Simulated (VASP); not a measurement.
VASP runs on Li (bcc) share one base input (PBE GGA, plane waves, VASP's PBE PAW potentials (set 64)) and change the settings named in each case.

**KPOINTS**
```
Automatic mesh
0
gamma
 13 13 13
0 0 0
```

### POSCAR
```
Li
3.0376830
 -0.5806290518   0.5830805914   0.5682314448
  0.5806290518  -0.5830805914   0.5682314448
  0.5806290518   0.5830805914  -0.5682314448
Li
1
Cart
  0.0000000000   0.0000000000   0.0000000000
```

INCAR:
```
# general
SYSTEM  =  Li
PREC    =  Accurate
ENCUT   =  520   # plane-wave cut-off (eV)
LREAL   =  .FALSE.
LASPH   =  .TRUE.

# electronic loop
EDIFF   =  1E-6
NELM    =  100   # most electronic steps
ALGO    =  Normal   # blocked Davidson

# smearing
ISMEAR  =  1
SIGMA   =  0.1

# functional
GGA     =  PE

# ions
ISIF    =  2

# output
LWAVE   =  .FALSE.
LCHARG  =  .FALSE.
```

POTCAR, in this order: Li_sv (PBE.64 set). Program: vasp_std.

| change | E(σ→0) (eV/atom) | pressure (GPa) |
|---|---|---|
| base run | -1.9023 | -0.87 |
| GGA = 91 | -1.8876 | -0.82 |
| IVDW = 13 | -1.9206 | -1.00 |
| GGA = RE | -1.8091 | -0.34 |
| IVDW = 11 | -1.9967 | -1.43 |
| AGGAC = 0.0, GGA = BO, LUSE_VDW = .TRUE., PARAM1 = 0.1833333333, PARAM2 = 0.22 | -0.9761 | -0.95 |
| GGA removed, LMIXTAU = .TRUE., METAGGA = TPSS | -2.6680 | -1.40 |
 Energies of different potentials or functionals have different zeros.

Left out are runs that ran out of time, are held back, or changed the cell or the kind of run, fixed moments of cells without a moment, rows past the twelfth, gaps on odd meshes, pressures of charged cells and columns that move by less than the noise.

The compound is Li in the bcc structure. The cell was not relaxed at this level, it is distorted from the ideal structure.
